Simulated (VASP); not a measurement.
**CdSe: structure and properties in VASP**

What structure does CdSe take at this level, and what are its properties? The steps: full relaxation (LDA), second relaxation, single point with fields (LDA), band structure (LDA), density of states (LDA), optical spectrum (LDA) and zone-centre phonons (LDA). The start is a computed cell from the Materials Project.

Program: VASP 6.6.1. Level of theory: LDA; plane waves and PAW (Cd, Se). Results are calculated unless marked as measured.

## 1. Set-up

Before any relaxation, the start is as follows. It takes space group F-43m (No. 216, cubic). Conventional cell: a = 6.141 Å, b = 6.141 Å, c = 6.141 Å, α = 90.00°, β = 90.00°, γ = 90.00°. Nearest to Cd lie 4 Se at 2.66 Å. Nearest to Se lie 4 Cd at 2.66 Å. Farther neighbours and most contacts between anions are not listed.

## 2. Full relaxation (LDA)

The start need not lie at this functional's minimum. ISIF = 3 frees volume, shape and positions, and EDIFFG sets the threshold on forces and stress at which the search stops. LDA, the lowest rung, knows the local density alone.

The input, INCAR:

```
SYSTEM = CdSe
PREC = Accurate
ENCUT = 400
EDIFF = 1E-06
NELM = 100
ISMEAR = 0
SIGMA = 0.05
LREAL = .FALSE.
ALGO = Normal
GGA = CA
NBANDS = 15
LORBIT = 11
LWAVE = .FALSE.
LCHARG = .FALSE.
KPAR = 2
IBRION = 2
NSW = 60
ISIF = 3
EDIFFG = -0.01
```

The input, POSCAR:

```
CdSe
1.0
    0.0000000000      3.0702711986      3.0702711986
    3.0702711986      0.0000000000      3.0702711986
    3.0702711986      3.0702711986      0.0000000000
Cd Se
1 1
Direct
    0.0000000000      0.0000000000      0.0000000000
    0.7500000000      0.7500000000      0.7500000000
```

The input, KPOINTS:

```
Automatic mesh
0
Gamma
6 6 6
0 0 0
```

The projector-augmented-wave data sets are Cd and Se (LDA family, release 64).

Started as:

```bash
$ mpirun -np 2 vasp_std
```

What it wrote:

```text
[banner, memory and clock lines left out]
running    2 mpi-ranks, on    1 nodes
 distrk:  each k-point on    1 cores,    2 groups
 distr:  one band on    1 cores,    1 groups

 POSCAR found type information on POSCAR CdSe
 POSCAR found :  2 types and       2 ions
 LDA part: xc-table for (Slater(with rela. corr.)+CA(PZ))
 , standard interpolation
 POSCAR, INCAR and KPOINTS ok, starting setup
 FFT: planning ... GRIDC
 FFT: planning ... GRID_SOFT
 FFT: planning ... GRID
 WAVECAR not read
 entering main loop
       N       E                     dE             d eps       ncg     rms          rms(c)
DAV:   1     0.912840999161E+02    0.91284E+02   -0.76589E+03   496   0.877E+02
DAV:   2    -0.382069725346E+01   -0.95105E+02   -0.91647E+02   571   0.242E+02
DAV:   3    -0.708860562953E+01   -0.32679E+01   -0.32634E+01   564   0.466E+01
DAV:   4    -0.710242414569E+01   -0.13819E-01   -0.13818E-01   606   0.292E+00
DAV:   5    -0.710251550239E+01   -0.91357E-04   -0.91357E-04   599   0.209E-01    0.588E+00
DAV:   6    -0.675501579189E+01    0.34750E+00   -0.55091E-01   676   0.942E+00    0.467E+00
DAV:   7    -0.672812586588E+01    0.26890E-01   -0.11583E-01   543   0.246E+00    0.203E+00
DAV:   8    -0.672467909705E+01    0.34468E-02   -0.11728E-02   550   0.140E+00    0.200E-01
DAV:   9    -0.672438523012E+01    0.29387E-03   -0.13810E-03   592   0.518E-01    0.420E-02
DAV:  10    -0.672437007224E+01    0.15158E-04   -0.13408E-04   536   0.165E-01    0.355E-02
DAV:  11    -0.672437541662E+01   -0.53444E-05   -0.17653E-05   543   0.364E-02    0.135E-02
DAV:  12    -0.672437496862E+01    0.44800E-06   -0.13977E-06   387   0.171E-02
   1 F= -.67243750E+01 E0= -.67243749E+01  d E =-.672437E+01
 curvature:   0.00 expect dE= 0.000E+00 dE for cont linesearch  0.000E+00
 trial: gam= 0.00000 g(F)=  0.657E-46 g(S)=  0.100E+00 ort = 0.000E+00 (trialstep = 0.100E+01)
 search vector abs. value=  0.100E+00
 bond charge predicted
       N       E                     dE             d eps       ncg     rms          rms(c)
DAV:   1    -0.812185886176E+01   -0.13975E+01   -0.24306E+01   522   0.586E+01    0.759E+00
DAV:   2    -0.685779334869E+01    0.12641E+01   -0.33016E+00   543   0.301E+01    0.224E+00
DAV:   3    -0.676817168911E+01    0.89622E-01   -0.26126E-01   564   0.435E+00    0.172E+00
DAV:   4    -0.675709930838E+01    0.11072E-01   -0.16723E-02   487   0.110E+00    0.491E-01
DAV:   5    -0.675608725890E+01    0.10120E-02   -0.10475E-03   601   0.486E-01    0.257E-01
DAV:   6    -0.675602111189E+01    0.66147E-04   -0.53365E-04   480   0.222E-01    0.513E-02
DAV:   7    -0.675601991762E+01    0.11943E-05   -0.25559E-05   606   0.651E-02    0.247E-02
DAV:   8    -0.675601889915E+01    0.10185E-05   -0.38637E-06   522   0.299E-02    0.385E-03
DAV:   9    -0.675601893477E+01   -0.35616E-07   -0.27515E-07   261   0.446E-03
   2 F= -.67560189E+01 E0= -.67560189E+01  d E =-.316440E-01
 trial-energy change:   -0.031644  1 .order   -0.028175   -0.100274    0.043924
 step:   0.7242(harm=  0.6954)  dis= 0.00000  next Energy=    -6.762003 (dE=-0.376E-01)
 bond charge predicted
       N       E                     dE             d eps       ncg     rms          rms(c)
DAV:   1    -0.686116502427E+01   -0.10515E+00   -0.18924E+00   522   0.174E+01    0.248E+00
DAV:   2    -0.677250364507E+01    0.88661E-01   -0.20383E-01   515   0.682E+00    0.881E-01
DAV:   3    -0.676348876584E+01    0.90149E-02   -0.19650E-02   585   0.154E+00    0.758E-01
DAV:   4    -0.676219459657E+01    0.12942E-02   -0.16178E-03   480   0.322E-01    0.129E-01
DAV:   5    -0.676212122348E+01    0.73373E-04   -0.24482E-04   599   0.240E-01    0.254E-02
DAV:   6    -0.676211826889E+01    0.29546E-05   -0.44677E-05   494   0.871E-02    0.139E-02
DAV:   7    -0.676211886505E+01   -0.59616E-06   -0.11158E-06   303   0.935E-03
   3 F= -.67621189E+01 E0= -.67621189E+01  d E =-.377439E-01
 curvature:  -0.34 expect dE=-0.178E-05 dE for cont linesearch -0.178E-05
 trial: gam=-0.00713 g(F)=  0.402E-46 g(S)=  0.517E-05 ort = 0.720E-03 (trialstep = 0.945E+00)
 search vector abs. value=  0.366E-09
 reached required accuracy - stopping structural energy minimisation
```

It took 7.6 s on 2 MPI ranks of Intel Xeon 6975P-C (Granite Rapids), shared host; peak memory 0.26 GiB; 13 s of CPU time.

The logs omit lines about the potential files and the build; timing stands in the text.

OUTCAR, selected parts (step 2):

```text
ion  position               nearest neighbor table
   1  0.000  0.000  0.000-   2 2.66   2 2.66   2 2.66   2 2.66
   2  0.750  0.750  0.750-   1 2.66   1 2.66   1 2.66   1 2.66

  LATTYP: Found a face centered cubic cell.
 ALAT       =     6.1405423972

 Subroutine GETGRP returns: Found 24 space group operations
 (whereof 24 operations were pure point group operations)

The static configuration has the point symmetry T_d .

 Found     16 irreducible k-points:

   k-points           NKPTS =     16   k-points in BZ     NKDIM =     16   number of bands    NBANDS=     15

   dimension x,y,z NGX =    28 NGY =   28 NGZ =   28
   dimension x,y,z NGXF=    56 NGYF=   56 NGZF=   56

   ENCUT  =  400.0 eV  29.40 Ry    5.42 a.u.   7.08  7.08  7.08*2*pi/ulx,y,z

   NELECT =      18.0000    total number of electrons

 k-points in reciprocal lattice and weights: Automatic mesh
   0.00000000  0.00000000  0.00000000       0.005
   0.16666667  0.00000000  0.00000000       0.037
   0.33333333  0.00000000  0.00000000       0.037
   0.50000000  0.00000000  0.00000000       0.019
   0.16666667  0.16666667  0.00000000       0.028
   0.33333333  0.16666667  0.00000000       0.111
   0.50000000  0.16666667  0.00000000       0.111
  -0.33333333  0.16666667  0.00000000       0.111
  -0.16666667  0.16666667  0.00000000       0.056
[...]
-0.33333333  0.33333333  0.16666667       0.111
  -0.33333333  0.50000000  0.16666667       0.056

 average (electrostatic) potential at core
       1 -40.5222       2 -62.5031

 E-fermi :   1.3244

 k-point     1 :       0.0000    0.0000    0.0000
  band No.  band energies     occupation
    ...
      5      -6.5630      2.00000
      6      -6.5630      2.00000
      7       1.0990      2.00000
      8       1.0990      2.00000
      9       1.0990      2.00000
     10       1.5269      0.00000
     11       6.8899      0.00000
     12       6.8899      0.00000
     13       6.8899      0.00000
     14      10.7290      0.00000
    ...

 k-point     2 :       0.1667    0.0000    0.0000
  band No.  band energies     occupation
    ...
      5      -6.5642      2.00000
      6      -6.5642      2.00000
      7      -0.7294      2.00000
      8       0.8692      2.00000
      9       0.8692      2.00000
     10       2.9009      0.00000
     11       6.6605      0.00000
     12       7.2316      0.00000
     13       7.2316      0.00000
     14      11.1849      0.00000
    ...

 k-point     3 :       0.3333    0.0000    0.0000
  band No.  band energies     occupation
    ...
      5      -6.5526      2.00000
      6      -6.5526      2.00000
      7      -2.6421      2.00000
      8       0.4667      2.00000
      9       0.4667      2.00000
     10       3.3576      0.00000
     11       7.4853      0.00000
     12       7.4853      0.00000
     13       7.5651      0.00000
     14      10.7483      0.00000
    ...

  Total       -0.0084492     -0.0084492     -0.0084492     -0.0000000      0.0000000      0.0000000
  in kB       -0.2489065     -0.2489065     -0.2489065     -0.0000000      0.0000000      0.0000000
  external PRESSURE =      -0.2489065 kB  Pullay stress =       0.0000000 kB

  energy-cutoff  :      400.00
  volume of cell :       54.39
      direct lattice vectors                 reciprocal lattice vectors
     0.000000000  3.007134572  3.007134572    -0.166271242  0.166271242  0.166271242
     3.007134572  0.000000000  3.007134572     0.166271242 -0.166271242  0.166271242
     3.007134572  3.007134572 -0.000000000     0.166271242  0.166271242 -0.166271242

 POSITION                                       TOTAL-FORCE (eV/Angst)
 -----------------------------------------------------------------------------------
      0.00000      0.00000      0.00000        -0.000000     -0.000000     -0.000000
      4.51070      4.51070      4.51070         0.000000      0.000000      0.000000
 -----------------------------------------------------------------------------------
    total drift:                                0.000000      0.000000      0.000000

  FREE ENERGIE OF THE ION-ELECTRON SYSTEM (eV)
  ---------------------------------------------------
  free  energy   TOTEN  =        -6.7621188651 eV

  energy  without entropy=       -6.7621188650  energy(sigma->0) =       -6.76211887

 reached required accuracy - stopping structural energy minimisation

 total charge
# of ion       s       p       d       tot
------------------------------------------
    1        0.464   0.339   9.543  10.346
    2        1.448   2.395   0.025   3.868
--------------------------------------------------
tot          1.912   2.734   9.568  14.214

[... 3 further parts left out ...]
```

CONTCAR:

```
CdSe
   1.00000000000000
     0.0000000000000000    3.0071345720669211    3.0071345720669211
     3.0071345720669211    0.0000000000000000    3.0071345720669211
     3.0071345720669211    3.0071345720669211   -0.0000000000000000
  Cd              Se
     1     1
Direct
     0.0000000000000000    0.0000000000000000    0.0000000000000000
     0.7500000000000000    0.7500000000000000    0.7500000000000000
```

The gap is read on the k-mesh alone, so it is an upper bound where the band edges lie off the mesh. The run keeps the 24 symmetry operations of its start, so it cannot find a distortion of lower symmetry.

The steps of the relaxation:

```csv
step,energy less that of the first step (eV),largest force (eV/Å),pressure (GPa),volume (Å³)
1,0.0000,0.0000,-3.26,57.88
2,-0.0316,0.0000,1.56,53.09
3,-0.0377,0.0000,-0.02,54.39
```

```csv
"conventional cell, symmetrised",before,after,change
a (Å),6.141,6.014,-2.1 %
b (Å),6.141,6.014,-2.1 %
c (Å),6.141,6.014,-2.1 %
volume (Å³/atom),28.94,27.19,-6.0 %
```

Final coordinates:

```
Cd Se
1.0
     0.00000    3.00713    3.00713
     3.00713    0.00000    3.00713
     3.00713    3.00713    0.00000
Cd Se
1 1
Direct
  0.00000 0.00000 0.00000
  0.75000 0.75000 0.75000
```

Numbers from this step:

```
electrons                       : 18
bands                           : 15
irreducible k-points            : 16
symmetry operations             : 24
free energy (TOTEN)             : -6.762 eV
Fermi energy                    : 1.324 eV
pressure                        : -0.02489 GPa
metallic                        : no
valence top at k                : 0, 0, 0
conduction bottom at k          : 0, 0, 0
least direct gap at k           : 0, 0, 0
SCF cycles over all ionic steps : 28
gap on the k-mesh               : 0.4279 eV
least direct gap on the k-mesh  : 0.4279 eV
```

It ends with forces that vanish by symmetry and a pressure of -0.02 GPa.

## 3. Second relaxation

A relaxation keeps the plane waves of the cell it began with, so it is repeated from the new cell, on a basis made for it. The mesh changes with the cell too.

INCAR is that of step 2.

The input, POSCAR:

```
CdSe
1.0
    0.0000000000      3.0071345721      3.0071345721
    3.0071345721      0.0000000000      3.0071345721
    3.0071345721      3.0071345721      0.0000000000
Cd Se
1 1
Direct
    0.0000000000      0.0000000000      0.0000000000
    0.7500000000      0.7500000000      0.7500000000
```

The input, KPOINTS:

```
Automatic mesh
0
Gamma
7 7 7
0 0 0
```

Started as:

```bash
$ mpirun -np 2 vasp_std
```

What it wrote:

```text
[... set-up lines as in an earlier step ...]
 entering main loop
       N       E                     dE             d eps       ncg     rms          rms(c)
DAV:   1     0.916041925054E+02    0.91604E+02   -0.77032E+03   608   0.868E+02
DAV:   2    -0.370443467338E+01   -0.95309E+02   -0.91324E+02   733   0.243E+02
DAV:   3    -0.711698191354E+01   -0.34125E+01   -0.34077E+01   726   0.477E+01
DAV:   4    -0.713058689937E+01   -0.13605E-01   -0.13605E-01   733   0.297E+00
DAV:   5    -0.713067132054E+01   -0.84421E-04   -0.84421E-04   768   0.203E-01    0.674E+00
DAV:   6    -0.678946273136E+01    0.34121E+00   -0.53567E-01   857   0.986E+00    0.522E+00
DAV:   7    -0.676151132735E+01    0.27951E-01   -0.12994E-01   656   0.264E+00    0.218E+00
DAV:   8    -0.675849732151E+01    0.30140E-02   -0.13657E-02   642   0.156E+00    0.218E-01
DAV:   9    -0.675819357995E+01    0.30374E-03   -0.15437E-03   761   0.578E-01    0.444E-02
DAV:  10    -0.675817568397E+01    0.17896E-04   -0.14052E-04   691   0.174E-01    0.334E-02
DAV:  11    -0.675818030736E+01   -0.46234E-05   -0.17965E-05   677   0.380E-02    0.118E-02
DAV:  12    -0.675817983111E+01    0.47626E-06   -0.19540E-06   529   0.215E-02
   1 F= -.67581798E+01 E0= -.67581798E+01  d E =-.675818E+01
 curvature:   0.00 expect dE= 0.000E+00 dE for cont linesearch  0.000E+00
 trial: gam= 0.00000 g(F)=  0.116E-47 g(S)=  0.821E-04 ort = 0.000E+00 (trialstep = 0.100E+01)
 search vector abs. value=  0.821E-04
 bond charge predicted
       N       E                     dE             d eps       ncg     rms          rms(c)
DAV:   1    -0.675923783924E+01   -0.10575E-02   -0.19419E-02   649   0.173E+00    0.239E-01
DAV:   2    -0.675830439202E+01    0.93345E-03   -0.21867E-03   677   0.711E-01    0.812E-02
DAV:   3    -0.675821485927E+01    0.89533E-04   -0.20401E-04   726   0.152E-01    0.691E-02
DAV:   4    -0.675820317144E+01    0.11688E-04   -0.16426E-05   614   0.349E-02    0.105E-02
DAV:   5    -0.675820252821E+01    0.64323E-06   -0.22463E-06   515   0.235E-02
   2 F= -.67582025E+01 E0= -.67582025E+01  d E =-.226971E-04
 trial-energy change:   -0.000023  1 .order   -0.000014   -0.000082    0.000055
 step:   0.6851(harm=  0.5985)  dis= 0.00000  next Energy=    -6.758211 (dE=-0.311E-04)
 bond charge predicted
       N       E                     dE             d eps       ncg     rms          rms(c)
DAV:   1    -0.675831041992E+01   -0.10725E-03   -0.18824E-03   656   0.539E-01    0.751E-02
DAV:   2    -0.675821866453E+01    0.91755E-04   -0.21630E-04   684   0.224E-01    0.265E-02
DAV:   3    -0.675820984350E+01    0.88210E-05   -0.19813E-05   726   0.476E-02    0.224E-02
DAV:   4    -0.675820863793E+01    0.12056E-05   -0.15842E-06   558   0.107E-02    0.327E-03
DAV:   5    -0.675820857524E+01    0.62695E-07   -0.25176E-07   321   0.764E-03
   3 F= -.67582086E+01 E0= -.67582086E+01  d E =-.287441E-04
 curvature:  -0.29 expect dE=-0.142E-06 dE for cont linesearch -0.142E-06
 trial: gam=-0.07184 g(F)=  0.198E-46 g(S)=  0.498E-06 ort = 0.640E-05 (trialstep = 0.937E+00)
 search vector abs. value=  0.313E-08
 reached required accuracy - stopping structural energy minimisation
```

The job ended after 5.2 s (2 MPI ranks; peak memory 0.26 GiB).

Parts of OUTCAR (step 3):

```text
  LATTYP: Found a face centered cubic cell.
 ALAT       =     6.0142691442

The static configuration has the point symmetry T_d .

 Found     20 irreducible k-points:

   k-points           NKPTS =     20   k-points in BZ     NKDIM =     20   number of bands    NBANDS=     15

   ENCUT  =  400.0 eV  29.40 Ry    5.42 a.u.   6.94  6.94  6.94*2*pi/ulx,y,z

   NELECT =      18.0000    total number of electrons

 E-fermi :   1.3274

 k-point     1 :       0.0000    0.0000    0.0000
  band No.  band energies     occupation
    ...
      5      -6.5514      2.00000
      6      -6.5514      2.00000
      7       1.1109      2.00000
      8       1.1109      2.00000
      9       1.1109      2.00000
     10       1.5436      0.00000
     11       6.9035      0.00000
     12       6.9035      0.00000
     13       6.9035      0.00000
     14      10.7497      0.00000
    ...

 k-point     2 :       0.1429    0.0000    0.0000
  band No.  band energies     occupation
    ...
      5      -6.5529      2.00000
      6      -6.5529      2.00000
      7      -0.4237      2.00000
      8       0.9350      2.00000
      9       0.9350      2.00000
     10       2.7518      0.00000
     11       6.6738      0.00000
     12       7.1727      0.00000
     13       7.1727      0.00000
     14      11.3077      0.00000
    ...

  Total       -0.0026245     -0.0026245     -0.0026245      0.0000000     -0.0000000     -0.0000000
  in kB       -0.0774447     -0.0774447     -0.0774447      0.0000000     -0.0000000     -0.0000000
  external PRESSURE =      -0.0774447 kB  Pullay stress =       0.0000000 kB

  energy-cutoff  :      400.00
  volume of cell :       54.30
      direct lattice vectors                 reciprocal lattice vectors
    -0.000000000  3.005460439  3.005460439    -0.166363860  0.166363860  0.166363860
     3.005460439 -0.000000000  3.005460439     0.166363860 -0.166363860  0.166363860
     3.005460439  3.005460439  0.000000000     0.166363860  0.166363860 -0.166363860

 POSITION                                       TOTAL-FORCE (eV/Angst)
 -----------------------------------------------------------------------------------
      0.00000     -0.00000      0.00000         0.000000      0.000000      0.000000
      4.50819      4.50819      4.50819        -0.000000     -0.000000     -0.000000
 -----------------------------------------------------------------------------------
    total drift:                                0.000000      0.000000      0.000000

  FREE ENERGIE OF THE ION-ELECTRON SYSTEM (eV)
  ---------------------------------------------------
  free  energy   TOTEN  =        -6.7582085752 eV

  energy  without entropy=       -6.7582085752  energy(sigma->0) =       -6.75820858

 total charge
# of ion       s       p       d       tot
------------------------------------------
    1        0.465   0.340   9.541  10.346
    2        1.449   2.394   0.025   3.868
--------------------------------------------------
tot          1.914   2.734   9.566  14.214

[... 3 parts as in an earlier step ...]

[... 7 further parts left out ...]
```

CONTCAR:

```
CdSe
   1.00000000000000
    -0.0000000000000000    3.0054604393354274    3.0054604393354274
     3.0054604393354274   -0.0000000000000000    3.0054604393354274
     3.0054604393354274    3.0054604393354274    0.0000000000000000
  Cd              Se
     1     1
Direct
     0.0000000000000000    0.0000000000000000    0.0000000000000000
     0.7500000000000000    0.7500000000000000    0.7500000000000000
```

Little changed from the start: no atom moved by 0.005 Å and no cell edge by 0.1 %.

This step gave:

- irreducible k-points: 20
- free energy (TOTEN): -6.758 eV
- Fermi energy: 1.327 eV
- pressure: -0.007744 GPa
- SCF cycles over all ionic steps: 22
- gap on the k-mesh: 0.4327 eV
- least direct gap on the k-mesh: 0.4327 eV

It ends with forces that vanish by symmetry and a pressure of -0.01 GPa.

(Part 1 of 4 ends here.)

[Lines on the potential files, build, host, timing and source positions are cut from VASP's logs without a mark.]

[Logs are printed without paths, hosts, clocks, repeated set-up lines and the standing remarks that a program may print on its own settings, such as how far it seeks lower states.]

[Hosts, paths, dates, database ids (printed as entryN), source tags and the programs' standing remarks are cut or masked in the printed files.]

[A measured line is paired with the nearest computed mode of its activity, which favours agreement.]

[In band tables of VASP the shares of atoms and orbitals are scaled to a sum of 1 inside the atoms' spheres.]
